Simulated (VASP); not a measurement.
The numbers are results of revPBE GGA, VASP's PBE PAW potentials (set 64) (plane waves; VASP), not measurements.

The input files of a VASP run:

INCAR:
```
SYSTEM = SiS2
PREC = Accurate
ENCUT = 300
EDIFF = 1E-6
NELM = 100
ALGO = Normal
LREAL = Auto
LASPH = .TRUE.
ISMEAR = 0
SIGMA = 0.01
GGA = RE
LWAVE = .FALSE.
LCHARG = .FALSE.
ISIF = 2
```

### KPOINTS
```
kpoints
0
G
  4 4 7
0 0 0
```

**POSCAR**
```
SiS2
1
   -5.7735280000     9.8621480000     5.5720140000
    5.7735280000    -9.8621480000     5.5720140000
    2.8867640000     4.9310740000    -2.7860070000
Si S
8 16
Direct
  0.3750000000   0.3750000000   0.0000000000
  0.3750000000   0.8750000000   0.0000000000
  0.8750000000   0.3750000000   0.0000000000
  0.8750000000   0.8750000000   0.0000000000
  0.1250000000   0.1250000000   0.0000000000
  0.1250000000   0.6250000000   0.0000000000
  0.6250000000   0.1250000000   0.0000000000
  0.6250000000   0.6250000000   0.0000000000
  0.4423750000   0.3992800000   0.6833100000
  0.4423750000   0.8992800000   0.6833100000
  0.9423750000   0.3992800000   0.6833100000
  0.9423750000   0.8992800000   0.6833100000
  0.0576250000   0.1007200000   0.3166900000
  0.0576250000   0.6007200000   0.3166900000
  0.5576250000   0.1007200000   0.3166900000
  0.5576250000   0.6007200000   0.3166900000
  0.3076250000   0.1492800000   0.9138100000
  0.3076250000   0.6492800000   0.9138100000
  0.8076250000   0.1492800000   0.9138100000
  0.8076250000   0.6492800000   0.9138100000
  0.1923750000   0.3507200000   0.0861900000
  0.1923750000   0.8507200000   0.0861900000
  0.6923750000   0.3507200000   0.0861900000
  0.6923750000   0.8507200000   0.0861900000
```

POTCAR, in this order: Si S (PBE.64 set). Program: vasp_std.

Task: What does the run give for the energy per atom (σ→0), pressure, largest force?

Result: 
The energy per atom (σ→0) is -5.010 eV/atom. The pressure is 1.72 GPa and the largest force comes out as 0.136 eV/Å.

**OSZICAR**
```
...
DAV:   9    -0.120241686453E+03   -0.28074E-02   -0.25409E-02 10563   0.501E-01    0.996E-01
DAV:  10    -0.120241557143E+03    0.12931E-03   -0.16390E-02 10688   0.354E-01    0.384E-01
DAV:  11    -0.120242596335E+03   -0.10392E-02   -0.25159E-03 10416   0.171E-01    0.309E-01
DAV:  12    -0.120242571013E+03    0.25322E-04   -0.11611E-04 11032   0.308E-02    0.136E-01
DAV:  13    -0.120242717977E+03   -0.14696E-03   -0.25422E-04 10368   0.521E-02    0.784E-02
DAV:  14    -0.120242720587E+03   -0.26092E-05   -0.10595E-05 11072   0.944E-03    0.285E-02
DAV:  15    -0.120242721098E+03   -0.51160E-06   -0.59371E-06  9472   0.778E-03
   1 F= -.12024272E+03 E0= -.12024272E+03  d E =-.162487E-12
```

The structure comes from a computed database's SiS2 entry; how it stands against other phases isn't given here. The cell was not relaxed at this level. The run is one of a series of settings (here a 2×2×1 supercell of the base run's cell, with LREAL = Auto and the Γ-centred 7×7×7 mesh reduced to 4×4×7 to match), some of them coarse on purpose. The pressure at the 300 eV cutoff can include some Pulay stress.
